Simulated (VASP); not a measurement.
# H14CO7 in VASP: further runs, part 2 of 2

VASP 6.6.1. The steps go on from the part before.

## Step 3: Molecular dynamics, PBE+D3(BJ)

File INCAR:

```
SYSTEM = H14CO7
  ALGO = Normal
  ANDERSEN_PROB = 0.0
  EDIFF = 1E-5
  ENCUT = 520
  GGA = PE
  IBRION = 0
  ISIF = 2
  ISMEAR = -1
  ISYM = 0
  IVDW = 12
  LASPH = .True.
  LCHARG = .False.
  LREAL = Auto
  LWAVE = .False.
  MDALGO = 1
  NBANDS = 47
  NELM = 100
  NELMIN = 4
  NSW = 40
  POTIM = 0.5
  PREC = Accurate
  RANDOM_SEED = 602292 0 0
  SIGMA = 0.05
  TEBEG = 350.0
  TEEND = 350.0
```

File KPOINTS:

```
k-points
0
Gamma
  1 1 1
  0 0 0
```

File POSCAR:

```
H14CO7
1.0
    5.7770000000      0.0000000000      0.0000000000
    0.0000000000      5.7770000000      0.0000000000
    0.0000000000      0.0000000000      5.7770000000
O H C
7 14 1
Direct
    0.0828177900      0.8043689600      0.5680640100
    0.2530888600      0.8048692300      0.0962401800
    1.0853981900      0.4186939400      0.3438049700
    0.8887093200      0.2879559900      0.8900469600
    0.4011540000      0.2732274200      0.7773500500
    0.6725178300      0.7361704000      0.8382874200
    0.7439111700      0.0699083100      0.4138351200
    0.0968681800      0.9624185200      0.5088399200
    0.2102348300      0.7785925700      0.6770150400
    0.4084435300      0.7953153100      0.0339941300
    0.2368667900      0.6478732200      0.1427083000
    1.0492970500      0.5739454000      0.4127851200
    0.9820245200      0.3074069800      0.4155873200
    0.9451641200      0.3190082500      1.0453077300
    1.0402416100      0.2662043200      0.8304057800
    0.5245338000      0.1703731900      0.8073190200
    0.4627028800      0.4141739900      0.7053149700
    0.7696237900      0.8352097900      0.7523174700
    0.7761874200      0.6133623700      0.8964973200
    0.4077894500      0.0574944000      0.2922080000
    0.5621003900      0.3394418300      0.2893472800
    0.5783055600      0.1550728700      0.3216292900
```

Potentials or basis: VASP PAW PBE potentials, release 64 (O, H, C).

Started as:

```sh
cat potpaw_PBE.64/O/POTCAR potpaw_PBE.64/H/POTCAR potpaw_PBE.64/C/POTCAR > POTCAR
mpirun -np 1 vasp_gam > vasp.out
```

OUTCAR:

```text
SYSTEM = H14CO7
   EDIFF = 1E-5
   ENCUT = 520
   GGA = PE
   IBRION = 0
   ISIF = 2
   ISMEAR = -1
   ISYM = 0
   IVDW = 12
   LASPH = .True.
   LREAL = Auto
   NELM = 100
   NELMIN = 4
   NSW = 40
   POTIM = 0.5
   PREC = Accurate
   TEBEG = 350.0
 IVDW          = 12

 ion  position               nearest neighbor table
   1  0.083  0.804  0.568-   8 0.98   9 0.98
   2  0.253  0.805  0.096-  11 0.95  10 0.97
   3  0.085  0.419  0.344-  13 0.97  12 1.00
   4  0.889  0.288  0.890-  15 0.95  14 0.97
   5  0.401  0.273  0.777-  16 0.94  17 0.98
   6  0.673  0.736  0.838-  18 0.94  19 0.99
   7  0.744  0.070  0.414-  22 1.20
   8  0.097  0.962  0.509-   1 0.98
   9  0.210  0.779  0.677-   1 0.98
  10  0.408  0.795  0.034-   2 0.97
  11  0.237  0.648  0.143-   2 0.95
  12  0.049  0.574  0.413-   3 1.00
  13  0.982  0.307  0.416-   3 0.97
  14  0.945  0.319  0.045-   4 0.97
  15  0.040  0.266  0.830-   4 0.95
  16  0.525  0.170  0.807-   5 0.94
  17  0.463  0.414  0.705-   5 0.98
  18  0.770  0.835  0.752-   6 0.94
  19  0.776  0.613  0.896-   6 0.99
  20  0.408  0.057  0.292-  22 1.15
  21  0.562  0.339  0.289-  22 1.09
  22  0.578  0.155  0.322-  21 1.09  20 1.15   7 1.20

IMPORTANT INFORMATION: All symmetrisations will be switched off!
NOSYMM: (Re-)initialisation of all symmetry stuff for point group C_1.

----------------------------------------------------------------------------------------

                                     Primitive cell

  volume of cell :     192.8000

  direct lattice vectors                    reciprocal lattice vectors
     5.777000000  0.000000000  0.000000000     0.173100225  0.000000000  0.000000000
     0.000000000  5.777000000  0.000000000     0.000000000  0.173100225  0.000000000
     0.000000000  0.000000000  5.777000000     0.000000000  0.000000000  0.173100225

  length of vectors
     5.777000000  5.777000000  5.777000000     0.173100225  0.173100225  0.173100225

  position of ions in fractional coordinates (direct lattice)
     0.082817790  0.804368960  0.568064010
     0.253088860  0.804869230  0.096240180
     0.085398190  0.418693940  0.343804970
[... 116 lines left out ...]
   LORBIT       =      0    0 simple, 1 ext, 2 COOP (PROOUT), +10 PAW based schemes
   GGA     = PE    functional components
   LHFCALC =     F    Hartree Fock is set to
   AEXX    =    0.0000 exact exchange contribution
   IVDW    =    12    specifies the selected vdW correction
   LEPSILON=     F    determine dielectric tensor
   LRPA    =     F    only Hartree local field effects (RPA)
 molecular dynamics for ions
 non-spin polarized calculation
  energy-cutoff  :      520.00
  volume of cell :      192.80
 maximum number of plane-waves:      2593
 NGX is ok and might be reduce to    42
   NGX = 21   NGY = 21   NGZ = 21

--------------------------------------- Ionic step        1  -------------------------------------------

 number of electron      60.0000001 magnetization

 Free energy of the ion-electron system (eV)
  ---------------------------------------------------
  ext. energy  EPLUGINS =         0.00000000
  ---------------------------------------------------
  free energy    TOTEN  =      -108.89144327 eV

  energy without entropy =     -108.89144327  energy(sigma->0) =     -108.89144327

------------------------ aborting loop because EDIFF is reached ----------------------------------------

 Edisp (eV)   -0.95490

 E8    (eV) :    -0.2032
[... 191 lines left out ...]
  ENERGY OF THE ELECTRON-ION-THERMOSTAT SYSTEM (eV)
  ---------------------------------------------------
% ion-electron   TOTEN  =      -109.877507  see above
  kinetic energy EKIN   =         0.983774
  kin. lattice  EKIN_LAT=         0.000000  (temperature  362.42 K)
  nose potential ES     =         0.000000
  nose kinetic   EPS    =         0.000000
  ---------------------------------------------------
  total energy   ETOTAL =      -108.893732 eV

[... ionic steps 4 to 37 ...]

--------------------------------------- Ionic step       38  -------------------------------------------

 number of electron      59.9999998 magnetization

------------------------ aborting loop because EDIFF is reached ----------------------------------------
[... 135 lines left out ...]
--------------------------------------- Ionic step       40  -------------------------------------------

 number of electron      60.0000002 magnetization

 Free energy of the ion-electron system (eV)
  ---------------------------------------------------
  ext. energy  EPLUGINS =         0.00000000
  ---------------------------------------------------
  free energy    TOTEN  =      -108.88558875 eV

  energy without entropy =     -108.88558875  energy(sigma->0) =     -108.88558875

 E-fermi :  -1.3031     XC(G=0):  -7.6014

 val. band max:       -2.5023103710   @ k =   0.0000   0.0000   0.0000
 cond. band min:       1.4340007777   @ k =   0.0000   0.0000   0.0000
 fundamental gap:      3.9363111487
 Fermi energy:        -1.3031323786

 k-point     1 :       0.0000    0.0000    0.0000
  band No.  band energies     occupation
      1     -23.2494      2.00000
      2     -22.0713      2.00000
      3     -21.7001      2.00000
      4     -21.4039      2.00000
      5     -21.2808      2.00000
      6     -20.9717      2.00000
[... 34 lines left out ...]
     41       8.2757      0.00000
     42       8.6083      0.00000
 [bands above 42 left out]

------------------------ aborting loop because EDIFF is reached ----------------------------------------

 Edisp (eV)   -0.95605

 E8    (eV) :    -0.2035
[... 51 lines left out ...]
  ENERGY OF THE ELECTRON-ION-THERMOSTAT SYSTEM (eV)
  ---------------------------------------------------
% ion-electron   TOTEN  =      -109.841636  see above
  kinetic energy EKIN   =         0.946594
  kin. lattice  EKIN_LAT=         0.000000  (temperature  348.72 K)
  nose potential ES     =         0.000000
  nose kinetic   EPS    =         0.000000
  ---------------------------------------------------
  total energy   ETOTAL =      -108.895042 eV
```

OSZICAR:

```text
N       E                     dE             d eps       ncg     rms          rms(c)
DAV:   1     0.448039338142E+03    0.44804E+03   -0.34252E+04    94   0.121E+03
[... 244 lines left out ...]
     39 T=   345. E= -.10889487E+03 F= -.10983082E+03 E0= -.10983082E+03  EK= 0.93595E+00 SP= 0.00E+00 SK= 0.00E+00
       N       E                     dE             d eps       ncg     rms          rms(c)
DAV:   1    -0.108885343703E+03   -0.10528E-01   -0.19302E-03   126   0.153E+00    0.362E-02
DAV:   2    -0.108885592527E+03   -0.24882E-03   -0.26410E-03   108   0.267E-01    0.266E-02
DAV:   3    -0.108885590585E+03    0.19419E-05   -0.18575E-05   116   0.227E-02    0.193E-02
DAV:   4    -0.108885588753E+03    0.18315E-05   -0.59773E-06    68   0.157E-02
     40 T=   349. E= -.10889504E+03 F= -.10984164E+03 E0= -.10984164E+03  EK= 0.94659E+00 SP= 0.00E+00 SK= 0.00E+00
```

It took 6.6 min on 1 thread of Intel Xeon Platinum 8259CL at 2.50GHz (Skylake/Cascade Lake), shared host; peak memory 0.36 GiB.

What came out:

```
Dispersion energy per atom : -0.043 eV
```

The path:
```tsv
step	potential energy change (eV)	largest force (eV/Å)	pressure (GPa)	volume (Å³)	temperature (K)
1	0.0000	3.1448	3.16	192.80	351
2	-0.0201	3.2712	3.08	192.80	359
3	-0.0312	3.2977	2.75	192.80	362
4	-0.0265	3.2301	2.23	192.80	361
5	-0.0094	3.0809	1.57	192.80	355
6	0.0088	2.8602	0.81	192.80	348
7	0.0169	3.0205	0.02	192.80	345
8	0.0101	3.0242	-0.74	192.80	348
9	-0.0085	2.8643	-1.39	192.80	355
10	-0.0332	2.5331	-1.86	192.80	363
11	-0.0585	2.0267	-2.10	192.80	373
12	-0.0797	2.1631	-2.09	192.80	380
13	-0.0907	2.3450	-1.84	192.80	384
14	-0.0855	2.4801	-1.38	192.80	382
15	-0.0634	2.6409	-0.78	192.80	374
16	-0.0358	3.5225	-0.14	192.80	365
17	-0.0218	3.8872	0.44	192.80	360
18	-0.0341	3.5910	0.85	192.80	364
19	-0.0671	2.7758	1.08	192.80	376
20	-0.1016	2.4594	1.12	192.80	388
21	-0.1192	2.5666	1.00	192.80	394
22	-0.1116	2.6487	0.78	192.80	392
23	-0.0818	2.6562	0.48	192.80	381
24	-0.0418	2.5522	0.13	192.80	367
25	-0.0083	2.6988	-0.26	192.80	355
26	0.0039	2.7301	-0.65	192.80	350
27	-0.0119	2.5494	-1.02	192.80	356
28	-0.0496	2.1473	-1.31	192.80	369
29	-0.0933	1.6374	-1.46	192.80	385
30	-0.1227	1.6221	-1.42	192.80	395
31	-0.1216	1.5421	-1.18	192.80	395
32	-0.0847	2.1640	-0.75	192.80	382
33	-0.0230	2.9910	-0.20	192.80	359
34	0.0393	3.4284	0.39	192.80	337
35	0.0777	3.4394	0.93	192.80	323
36	0.0832	2.8317	1.37	192.80	321
37	0.0647	2.8125	1.66	192.80	327
38	0.0380	2.7765	1.83	192.80	337
39	0.0155	2.6719	1.89	192.80	345
40	0.0047	2.5354	1.85	192.80	349
```

Caveat: the k points lie up to 1.09 Å⁻¹ apart.
